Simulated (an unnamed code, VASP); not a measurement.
# Cross-check of GaSi2P between VASP and the unnamed code, part 2 of 2

Wanted: the spread between two codes on one cell, functional and k mesh. The cell is generated by rule, not measured, and may not be a known phase. The cell is taken from a series of runs on this material, whose earlier steps may have relaxed, scaled, displaced or heated it; both programs get it as it stands.

VASP 6.6.1 and the unnamed code.

So far: The structure; VASP: G0W0 gap, PBEsol.

### Step 2. VASP: G0W0 gap, PBEsol (continued)

Level of this step: G0W0 on PBEsol; plane waves and PAW (Ga_d_GW, P_GW, Si_GW); invented cell (VASP).

From OUTCAR (step 2):

```text
ion  position               nearest neighbor table
   1  0.000  0.011  0.120-   4 2.37   3 2.37   3 2.37   8 2.41
   2  0.500  0.511  0.382-   3 2.37   4 2.37   4 2.37   6 2.41
   3  0.500  0.266  0.126-   7 2.27   2 2.37   1 2.37   1 2.37
   4  0.000  0.766  0.375-   5 2.27   1 2.37   2 2.37   2 2.37
   5  0.000  0.988  0.625-   4 2.27   8 2.35   6 2.35   6 2.35
   6  0.500  0.236  0.628-   7 2.35   5 2.35   5 2.35   2 2.41
   7  0.500  0.488  0.876-   3 2.27   6 2.35   8 2.35   8 2.35
   8  0.000  0.736  0.874-   5 2.35   7 2.35   7 2.35   1 2.41

  LATTYP: Found a simple orthorhombic cell.
 ALAT       =     3.8421553024
 B/A-ratio  =     1.4152256785
 C/A-ratio  =     1.9998564001

 Subroutine GETGRP returns: Found  4 space group operations
 (whereof  2 operations were pure point group operations)

The static configuration has the point symmetry C_1h.
 The point group associated with its full space group is C_2v.

 Found     36 irreducible k-points:

   k-points           NKPTS =     36   k-points in BZ     NKDIM =     96   number of bands    NBANDS=    736

   dimension x,y,z NGX =    28 NGY =   40 NGZ =   54
   dimension x,y,z NGXF=    56 NGYF=   80 NGZF=  108

   ENCUT  =  430.0 eV  31.60 Ry    5.62 a.u.   6.50  9.19 12.99*2*pi/ulx,y,z

   NELECT =      52.0000    total number of electrons

  energy-cutoff  :      430.00
  volume of cell :      160.53
      direct lattice vectors                 reciprocal lattice vectors
     3.842155302  0.000000000  0.000000000     0.260270583  0.000000000  0.000000000
     0.000000000  5.437516845 -0.000002783     0.000000000  0.183907476  0.000000094
     0.000000000 -0.000003936  7.683758872     0.000000000  0.000000067  0.130144636

 k-points in reciprocal lattice and weights: Automatic mesh
   0.00000000  0.00000000  0.00000000       0.010
   0.16666667  0.00000000  0.00000000       0.021
   0.33333333  0.00000000  0.00000000       0.021
   0.50000000  0.00000000  0.00000000       0.010
   0.00000000  0.25000000  0.00000000       0.021
   0.16666667  0.25000000  0.00000000       0.042
   0.33333333  0.25000000  0.00000000       0.042
   0.50000000  0.25000000  0.00000000       0.021
   0.00000000  0.50000000  0.00000000       0.010
[...]
0.33333333  0.50000000  0.50000000       0.021
   0.50000000  0.50000000  0.50000000       0.010

 E-fermi :   5.4055

 QP shifts <psi_nk| G(iteration)W_0 |psi_nk>: iteration 1
 for sc-GW calculations column KS-energies equals QP-energies in previous step
 and V_xc(KS)=  KS-energies - (<T + V_ion + V_H > + <T+V_H+V_ion>^1  + <V_x>^1)
 k-point   1 :       0.0000    0.0000    0.0000
  band No.  KS-energies  QP-energies   sigma(KS)   V_xc(KS)     V^pw_x(r,r')   Z            occupation Imag(sigma)
    ...
     23       3.6571       3.0873     -12.2281     -11.4657     -13.4020       0.7475       2.0000       0.0224
     24       4.8651       4.3424     -12.4051     -11.7180     -12.9716       0.7608       2.0000       0.0140
     25       4.9618       4.4302     -12.6418     -11.9427     -13.2323       0.7603       2.0000       0.0153
     26       4.9957       4.4484     -12.5901     -11.8687     -13.2516       0.7587       2.0000       0.0169
     27       5.8385       5.9076      -9.2030      -9.2920      -5.4629       0.7757       0.0000      -0.0624
     28       5.9797       6.1057      -9.4300      -9.5928      -5.6548       0.7739       0.0000      -0.0615
     29       7.0808       7.3278     -10.4702     -10.7942      -6.3246       0.7622       0.0000      -0.0581
     30       7.7438       7.9404      -9.9424     -10.2002      -5.6581       0.7626       0.0000      -0.0659
    ...

 k-point   2 :       0.1667    0.0000    0.0000
  band No.  KS-energies  QP-energies   sigma(KS)   V_xc(KS)     V^pw_x(r,r')   Z            occupation Imag(sigma)
    ...
     23       2.7377       2.1681     -11.7599     -10.9898     -13.2158       0.7397       2.0000       0.0282
     24       3.3653       2.8535     -12.2166     -11.5296     -13.3429       0.7450       2.0000       0.0251
     25       4.1954       3.6781     -12.1616     -11.4762     -12.9398       0.7548       2.0000       0.0162
     26       4.7693       4.2463     -12.3476     -11.6591     -12.9429       0.7597       2.0000       0.0145
     27       6.1259       6.2320      -9.4291      -9.5661      -5.6577       0.7746       0.0000      -0.0611
     28       7.4476       7.6233     -10.4222     -10.6552      -6.1989       0.7544       0.0000      -0.0631
     29       7.6139       7.7421      -9.8616     -10.0304      -5.6067       0.7594       0.0000      -0.0683
     30       7.9555       8.0997     -10.1005     -10.2921      -5.7451       0.7528       0.0000      -0.0679
    ...

 k-point   3 :       0.3333    0.0000    0.0000
  band No.  KS-energies  QP-energies   sigma(KS)   V_xc(KS)     V^pw_x(r,r')   Z            occupation Imag(sigma)
    ...
     23       2.0134       1.4379     -11.7017     -10.9130     -13.4938       0.7296       2.0000       0.0401
     24       2.6732       2.1434     -11.5605     -10.8434     -12.9550       0.7389       2.0000       0.0289
     25       3.1191       2.5546     -11.8035     -11.0440     -13.0928       0.7433       2.0000       0.0243
     26       4.4339       3.9082     -12.1228     -11.4289     -12.8059       0.7576       2.0000       0.0152
     27       6.3311       6.4152      -9.6282      -9.7373      -5.8152       0.7699       0.0000      -0.0611
     28       6.3500       6.4505      -9.7581      -9.8886      -5.9903       0.7706       0.0000      -0.0587
     29       6.8168       6.9211      -9.5555      -9.6912      -5.5713       0.7686       0.0000      -0.0644
     30       6.9121       7.0258      -9.4531      -9.6009      -5.4270       0.7695       0.0000      -0.0646
    ...

 k-point   4 :       0.5000    0.0000    0.0000
  band No.  KS-energies  QP-energies   sigma(KS)   V_xc(KS)     V^pw_x(r,r')   Z            occupation Imag(sigma)
    ...
     23       2.0412       1.4593     -11.8045     -11.0058     -13.6157       0.7286       2.0000       0.0399
     24       2.0412       1.4593     -11.8045     -11.0058     -13.6157       0.7286       2.0000       0.0399
     25       3.8615       3.3071     -12.0019     -11.2642     -12.9831       0.7516       2.0000       0.0188
     26       3.8615       3.3071     -12.0019     -11.2642     -12.9831       0.7516       2.0000       0.0188
     27       5.8254       5.8927      -9.1649      -9.2515      -5.4389       0.7770       0.0000      -0.0626
     28       5.8254       5.8927      -9.1649      -9.2515      -5.4389       0.7770       0.0000      -0.0626
     29       5.9764       6.1019      -9.4728      -9.6349      -5.7164       0.7743       0.0000      -0.0611
     30       5.9764       6.1019      -9.4728      -9.6349      -5.7164       0.7743       0.0000      -0.0611
    ...

[... 4 further parts left out ...]
```

### Step 3. The unnamed code: G0W0 gap, PBEsol

The unnamed code runs on its PAW soft_1 files.

The same cell, functional and mesh now go to the unnamed code, which takes its cutoff from its data sets.

The input, input.yaml:

```yaml
crystal:
  lattice:
    - [3.8421553024, 0.0, 0.0]
    - [0.0, 5.4375168448, -2.7834e-06]
    - [0.0, -3.9364e-06, 7.6837588716]
  atoms:
    - { symbol: Ga, position: [0.0, 0.0105503467, 0.1195680423] }
    - { symbol: P, position: [0.5, 0.265858019, 0.1263065394] }
    - { symbol: Ga, position: [0.5, 0.5105504621, 0.3815065334] }
    - { symbol: P, position: [0.0, 0.7658579839, 0.3747682615] }
    - { symbol: Si, position: [0.0, -0.0124352107, 0.625188481] }
    - { symbol: Si, position: [0.5, 0.2360271271, 0.6275191079] }
    - { symbol: Si, position: [0.5, 0.4875643784, 0.8758866051] }
    - { symbol: Si, position: [0.0, 0.7360268935, 0.873555144] }
kpoints:
  mp_grid: { grid: [6, 4, 4] }
hamiltonian:
  xc: pbesol
  pseudopotentials: { kind: paw, paw: { folder: soft_1 }, xc_functional: pbe }
scf:
  occupations: { method: fixed }
gw:
  n_empty_bands: 710
  ecut_chi: 156.0
  qp_bands: [v2, c2]
  qp_kpoints: band_edges
  screening: { model: contour_deformation }
```

Started as:

```sh
> dft run input.yaml --threads 32 --pin off --max-ram 82944MiB --backend cuda --events-out ev --progress --plain --runs-dir out --devices 1 --max-vram 78GiB
```

The program printed:

```text
Warning: the atoms were moved onto the symmetric positions of the space group found under crystal.symmetry.tolerance 1.0e-5 (fractional; no operation is sought that the atoms, as they stand in a round, miss by more than twice it, and no atom is moved by as much as it), and the run uses the moved positions. Before a round's move an operation carried an atom to 3.85e-6 Å from where it should land, the largest such dist [...]
GPUs: using 1 of 1 available (devices: 1).
Engine: dft, aarch64-unknown-linux-gnu
Pseudopotentials: kind: paw
Pseudopotential: Ga, paw, valence charge 13, recommended cutoff 420 eV (normal), soft_1/Ga.paw
Pseudopotential: P, paw, valence charge 5, recommended cutoff 420 eV (normal), soft_1/P.paw
Pseudopotential: Si, paw, valence charge 4, recommended cutoff 420 eV (normal), soft_1/Si.paw
Functional definition: PBEsol
  exchange = pbesol_x
  correlation = pbesol_c
concurrent solve slots: 18 of 32 are kept, ahead of what memory takes: no pass of the eigensolver takes more rounds on 18
[...]
Crystal: 8 atoms, lattice volume = 160.527 Å³
Basis set: ecut = 420 eV, 3115 PW (Γ)
[...]
SCF 1 converged in 8 iterations: F = -11453.883925 eV  dr2 = 9.65e-8
[...]
SCF converged after 8 iterations
[...]
0    28      7.7250    -6.9687    -3.8244   -10.9041  0.7792     7.8362     7.8360  root
     1    25      6.2224   -15.0421     0.8479   -13.6870  0.7608     5.7126     5.7153  root
     1    26      6.6647   -15.4393     0.8720   -14.0330  0.7611     6.1277     6.1305  root
     1    27      7.7428    -6.4934    -3.8686   -10.4507  0.7783     7.8316     7.8315  root
     1    28      8.7400    -7.2346    -4.1185   -11.4943  0.7727     8.8814     8.8811  root
     2    25      6.2443   -16.2978     1.0992   -14.6555  0.7594     5.6978     5.7011  root
     2    26      6.5046   -14.9857     0.8940   -13.5568  0.7594     5.9668     5.9697  root
     2    27      7.9197    -6.3376    -3.9338   -10.3686  0.7755     8.0170     8.0168  root
     2    28      8.4114    -7.0577    -4.0131   -11.1906  0.7798     8.5313     8.5311  root
     3    25      5.9961   -14.5361     0.8757   -13.1591  0.7607     5.4920     5.4948  root
     3    26      6.0927   -14.9849     1.0171   -13.4392  0.7583     5.5609     5.5641  root
     3    27      7.5598    -6.9682    -3.7182   -10.7690  0.7796     7.6425     7.6424  root
     3    28      8.4207    -6.6450    -4.0661   -10.8364  0.7759     8.5461     8.5459  root
     4    25      6.0834   -14.9855     1.0275   -13.4271  0.7578     5.5492     5.5524  root
     4    26      6.1857   -15.0275     0.8402   -13.6836  0.7611     5.6794     5.6820  root
     4    27      7.9563    -6.7527    -3.8751   -10.7161  0.7763     8.0446     8.0445  root
     4    28      8.6025    -8.6151    -4.0244   -12.8013  0.7699     8.7646     8.7643  root
     6    25      5.8390   -14.9367     1.0820   -13.3176  0.7578     5.2984     5.3018  root
     6    26      5.8390   -14.9367     1.0820   -13.3176  0.7578     5.2984     5.3018  root
     6    27      7.7705    -7.8022    -3.7869   -11.6940  0.7754     7.8755     7.8754  root
     6    28      7.7705    -7.8022    -3.7869   -11.6940  0.7754     7.8755     7.8754  root
     9    25      5.9382   -15.0061     0.9575   -13.5399  0.7588     5.4266     5.4295  root
     9    26      6.5120   -15.0547     0.7725   -13.7679  0.7636     5.9952     5.9978  root
     9    27      7.8701    -6.9648    -3.8121   -10.8726  0.7799     7.9659     7.9658  root
[...]
28    25      4.9874   -14.6577     1.3698   -12.7529  0.7495     4.4478     4.4523  root
    28    26      4.9874   -14.6577     1.3698   -12.7529  0.7495     4.4478     4.4523  root
    28    27      7.8802    -7.0030    -3.7998   -10.8805  0.7785     7.9579     7.9578  root
    28    28      7.8802    -7.0030    -3.7998   -10.8805  0.7785     7.9579     7.9578  root
    33    25      5.5318   -15.1305     1.2146   -13.3714  0.7554     4.9833     4.9872  root
    33    26      5.5318   -15.1305     1.2146   -13.3714  0.7554     4.9833     4.9872  root
    33    27      8.1431    -8.9573    -3.9167   -13.0521  0.7742     8.3215     8.3212  root
    33    28      8.1431    -8.9573    -3.9167   -13.0521  0.7742     8.3215     8.3212  root
```

It took 71 s on 1 × NVIDIA GB200 (shared by up to 2 runs) with 32 threads of Arm Neoverse V2, shared host; peak memory 5.3 GiB.

### Step 4. Comparison

Known differences besides the potentials themselves: fixed occupations in the unnamed code, narrow Gaussian smearing in VASP; the cutoff is 420 eV in the unnamed code and 430 eV in VASP; the unnamed code makes its cores anew for this functional, VASP keeps those of its PBE data sets; VASP leaves aspherical gradient terms in its spheres out (LASPH is not set), the unnamed code keeps them; the unnamed code integrates over frequency by contour deformation, VASP on a grid of NOMEGA points. Total energies have different zeros and are not compared.

Both answers:

```tsv
quantity	unnamed code	VASP	difference
G0W0 gap on the mesh (eV)	1.43	1.44	-0.02
Kohn-Sham gap under it (eV)	0.82	0.82	0.00
```

### Step 5. What came out

| Quantity | Value |
| --- | --- |
| difference in G0W0 gap on the mesh (G0W0 gap, PBEsol) | -0.016 eV |

The difference in G0W0 gap on the mesh is -0.016 eV (G0W0 gap, PBEsol). Such differences can come from data sets, numerical settings and the points named under the comparisons, not from the functional's error against experiment.

[Lines on the potential files, build, host, timing and source positions are cut from VASP's logs without a mark.]

[Logs are printed without paths, hosts, clocks, repeated set-up lines and the standing remarks that a program may print on its own settings, such as how far it seeks lower states.]

[Hosts, paths, dates, database ids (printed as entryN), source tags and the programs' standing remarks are cut or masked in the printed files.]

[VASP runs that did not converge can be left out without a line of their own.]
